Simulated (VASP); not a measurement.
Here is the system:

```
PbF2
1.0
    4.23923     0.00000     0.00000
    0.00000     5.99518     0.00000
    0.00000     0.00000    32.09625
Pb F
8 16
Direct
  0.00000   0.00000   0.27244
  0.50000   0.50000   0.32971
  0.00000   0.00000   0.40297
  0.50000   0.50000   0.46526
  0.00000   0.00000   0.53474
  0.50000   0.50000   0.59703
  0.00000   0.00000   0.67029
  0.50000   0.50000   0.72756
  0.50000   0.23642   0.27252
  0.00000   0.24073   0.33145
  0.00000   0.75927   0.33145
  0.50000   0.76358   0.27252
  0.50000   0.24768   0.40172
  0.00000   0.24872   0.46642
  0.00000   0.75128   0.46642
  0.50000   0.75232   0.40172
  0.50000   0.25128   0.53358
  0.00000   0.25232   0.59828
  0.00000   0.74768   0.59828
  0.50000   0.74872   0.53358
  0.50000   0.25927   0.66855
  0.00000   0.26358   0.72748
  0.00000   0.73642   0.72748
  0.50000   0.74073   0.66855
```

Level of theory: PBE GGA, VASP's PBE PAW potentials (set 64) (plane waves; VASP 6.6.1). Numerical set-up: PREC = Normal, LREAL = Auto, 450 eV cut-off, 5×4×1 Γ-centred mesh, Gaussian smearing of 0.050 eV, potentials Pb_d F.

Question: What does the run give for the energy per atom (σ→0)?

Answer: 
The energy per atom (σ→0) is -4.757 eV/atom.

Only differences to runs with the same potentials and settings are physical.

The cell is a thin slab with vacuum, built from PbF2 (fluorite, the β form): (110) face.
